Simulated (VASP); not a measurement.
A VASP calculation is set up with these files.

**POSCAR**
```
BAs
1
    0.0000000000     2.3841353345     2.3841353345
    2.4082175096    -0.0240821751     2.4082175096
    2.4082175096     2.4082175096    -0.0240821751
B As
1 1
Direct
  0.0000000000   0.0000000000   0.0000000000
  0.2500000000   0.2500000000   0.2500000000
```

### INCAR
```
# general
SYSTEM =BAs
PREC   =Accurate
ENCUT  =600
LREAL  =F
LASPH  =T

# electronic loop
EDIFF  =1E-7
NELM   =100
ALGO   =Normal
LMAXMIX=4

# smearing
ISMEAR =0
SIGMA  =0.05

# functional
GGA    =PE

# ions
IBRION =2
NSW    =30
ISIF   =2
EDIFFG =-0.01

# output
LWAVE  =F
LCHARG =F
```

File KPOINTS:
```
Automatic mesh
0
Gamma
10 10 10
0 0 0
```

POTCAR, in this order: B As (PBE.64 set). Program: vasp_std.

Question: Write an equivalent input for Quantum ESPRESSO's pw.x.

Answer: One equivalent input (not run):
```
&CONTROL
  calculation = 'relax'
  pseudo_dir = './pseudo'
  outdir = './out'
  tprnfor = .true.
  tstress = .true.
  nstep = 30
  forc_conv_thr = 0.00039
/
&SYSTEM
  ibrav = 0
  nat = 2
  ntyp = 2
  ecutwfc = 84
  occupations = 'smearing'
  smearing = 'gaussian'
  degauss = 0.003675
  input_dft = 'pbe'
/
&ELECTRONS
  conv_thr = 7.3e-09
  electron_maxstep = 100
/
&IONS
/
ATOMIC_SPECIES
  B 10.810 B.upf
  As 74.922 As.upf
CELL_PARAMETERS angstrom
     0.0000000    2.3841353    2.3841353
     2.4082175   -0.0240822    2.4082175
     2.4082175    2.4082175   -0.0240822
ATOMIC_POSITIONS crystal
  B    0.0000000  0.0000000  0.0000000
  As   0.2500000  0.2500000  0.2500000
K_POINTS automatic
  10 10 10 0 0 0
```
Limits of the translation: the potentials are each code's own (VASP's PAW set, PseudoDojo norm-conserving files in pw.x), so ENCUT and ecutwfc are chosen apart and not converted; conv_thr bounds pw.x's estimated SCF error, while EDIFF bounds the energy change between steps; forc_conv_thr acts on force components and is met together with etot_conv_thr.

The compound is BAs in the zinc blende structure. This cell was strained or had an atom moved on purpose. Symmetry was kept, so distortions that lower it aren't found.
